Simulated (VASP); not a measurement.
Data:

```
Rb
1.0
    8.02197     0.00000     0.00000
   -4.01098     6.94723     0.00000
    0.00000     0.00000    24.88429
Rb
6
Direct
  0.33333   0.66667   0.33549
  0.00000   0.00000   0.40130
  0.66667   0.33333   0.46710
  0.33333   0.66667   0.53290
  0.00000   0.00000   0.59871
  0.66667   0.33333   0.66451
```

The numbers are results of PBE GGA, VASP's PBE PAW potentials (set 64) (plane waves; VASP 6.6.1), not measurements. Run with PREC = Normal, EDIFF = 1E-5, 400 eV cut-off, 4×4×1 Γ-centred mesh, first-order Methfessel-Paxton smearing of 0.10 eV, potentials Rb_sv.

Problem. The ions are relaxed. Give the cell that the relaxation ends in.

Solution. 
```
Rb
1.0
    8.02197     0.00000     0.00000
   -4.01098     6.94723     0.00000
    0.00000     0.00000    24.88429
Rb
6
Cartesian
  0.00000   4.63149   8.72490
  0.00000   0.00000  10.10966
  4.01099   2.31574  11.42256
  0.00000   4.63149  13.46174
  0.00000   0.00000  14.77463
  4.01099   2.31574  16.15939
```

Problem. How much energy does the relaxation gain?

Solution. The energy (σ→0) changes by -9.3 meV/atom, in 7 ionic steps.

The cell is a thin slab with vacuum, built from Rb (bcc): (111) face.
